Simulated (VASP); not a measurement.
Energy against volume of TlCl (CsCl type). All values below come from r2SCAN meta-GGA, VASP's PBE PAW potentials (set 64) (plane waves; VASP). Run with 520 eV cut-off, 7×7×7 Γ-centred mesh, Gaussian smearing of 0.050 eV, potentials Tl_d Cl.

```csv
V (Å³/atom),E (eV/atom)
27.387,-30.77209
28.234,-30.77474
29.081,-30.77290
29.928,-30.76728
```

Problem. Fit these four points and predict the energy of the run at 26.540 Å³/atom.

Solution. A cubic in V^(−2/3), the third-order Birch-Murnaghan form, passes through the four points with V0 = 28.29 Å³/atom and B0 = 28 GPa, and gives -30.7641 eV/atom there. The run gave -30.7640 eV/atom, +0.1 meV/atom from the fit; all five points give B0 = 28 GPa.

The compound is TlCl in the CsCl type structure. It was relaxed first.
